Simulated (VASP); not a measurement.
OSZICAR of a VASP run on AlB$_{2}$ (atoms displaced from the space group 191 structure):

OSZICAR:
```
       N       E                     dE             d eps       ncg     rms          rms(c)
DAV:   1    -0.826512773642E+00   -0.82651E+00   -0.33695E+03  7432   0.686E+02
DAV:   2    -0.183218536478E+02   -0.17495E+02   -0.16643E+02  9384   0.102E+02
DAV:   3    -0.185043235842E+02   -0.18247E+00   -0.18153E+00  8544   0.120E+01
DAV:   4    -0.185047879923E+02   -0.46441E-03   -0.46435E-03 10368   0.507E-01
DAV:   5    -0.185047882223E+02   -0.22994E-06   -0.23003E-06  8936   0.843E-03    0.597E+00
DAV:   6    -0.169538315616E+02    0.15510E+01   -0.34301E+00  7968   0.113E+01    0.274E+00
DAV:   7    -0.167416287692E+02    0.21220E+00   -0.10566E+00  9248   0.634E+00    0.948E-01
DAV:   8    -0.167387830549E+02    0.28457E-02   -0.23418E-02  7368   0.147E+00    0.210E-01
DAV:   9    -0.167382733958E+02    0.50966E-03   -0.22472E-03  9408   0.303E-01    0.863E-02
DAV:  10    -0.167382678696E+02    0.55262E-05   -0.11431E-04  9312   0.830E-02    0.249E-02
DAV:  11    -0.167382686319E+02   -0.76230E-06   -0.42345E-06  8912   0.199E-02
   1 F= -.16738269E+02 E0= -.16725150E+02  d E =-.262375E-01
```

Question: Which electronic solver shows in the log?

Answer: It is blocked Davidson (ALGO = Normal, or the opening steps of other solvers). The INCAR had ALGO = Normal.

Question: Can the final energy be trusted as converged?

Answer: Self-consistency was reached. It stopped with EDIFF = 1E-6, NELM = 100 (PBE GGA, plane waves, VASP's PBE PAW potentials (set 64)).

The structure comes from a computed database's AlB2 entry; how it stands against other phases isn't given here. The cell was not relaxed at this level, atoms are displaced from their ideal sites. The electron count is odd and the run is not spin-polarised, which forces a metal.
